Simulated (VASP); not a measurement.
A 71-atom supercell of GaN (wurtzite) holds N vacancy in charge state +1. It is relaxed twice, with the total moment held at 0 and at 2 μB. Level of theory: PBE GGA, VASP's PBE PAW potentials (set 64) (plane waves; VASP 6.6.1). Settings: PREC = Normal, LREAL = Auto, ISYM = 0, NELECT = 282.0, EDIFF = 1E-5, 400 eV cut-off, 1×1×1 Γ-centred mesh, Gaussian smearing of 0.050 eV, potentials Ga N.

The cell is charged, with a uniform compensating background. The supercell is sampled at Γ alone, which is coarse: total energies, pressure and levels can be off, energies of defects by several tenths of an eV.

**Question.** Which spin state lies lower, and by how much?

**Answer.** The state with 0 μB lies lower, by 1.96 eV.

The cell is a supercell with a defect, built from GaN (wurtzite).
